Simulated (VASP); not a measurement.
Level of theory: HSE06 screened hybrid (exact exchange on a k-mesh reduced by 3x3x1), VASP's PBE PAW potentials (set 64) (plane waves; VASP).

A VASP calculation is set up with these files.

### POSCAR
```
HfS2, 1 layers
1
    3.6020649416     0.0000000000    -0.0000000000
   -1.8010324708     3.1194795539    -0.0000000000
    0.0000000000     0.0000000000    19.2196758254
S Hf
2 1
Direct
  0.6666670000   0.3333330000   0.4241653846
  0.3333330000   0.6666670000   0.5758346154
  0.0000000000   0.0000000000   0.5000000000
```

**INCAR**
```
SYSTEM=HfS2, 1 layers
PREC=Normal; ENCUT=400; LREAL=.False.
LASPH=.True.; ISYM=3; SYMPREC=1E-4
EDIFF=1E-5; NELM=50; NELMIN=4
ALGO=Normal; LMAXMIX=6
ISMEAR=0; SIGMA=0.05
GGA=PE; LHFCALC=.True.; AEXX=0.25
HFSCREEN=0.2; PRECFOCK=Fast
ISIF=0
LWAVE=.False.; LCHARG=.False.; LVHAR=.True.
NKREDX=3; NKREDY=3
```

**KPOINTS**
```
kpoints
0
gamma
 12 12 1
0 0 0
```

POTCAR, in this order: S Hf_pv (PBE.64 set). Program: vasp_std. Read from the step before: WAVECAR.

### Question
What will the output report for the number of irreducible k-points (NKPTS), largest plane-wave count, number of space-group operations, FFT grid (NGX, NGY, NGZ)?

### Answer

| Quantity | Result |
|---|---|
| number of irreducible k-points (NKPTS) | 19 |
| largest plane-wave count | 3954 |
| number of space-group operations | 12 |
| FFT grid (NGX, NGY, NGZ) | 18 × 18 × 96 |

The cell is a sheet with vacuum, built from HfS2 (1T layered). The cell's shape comes from a PBE relaxation.
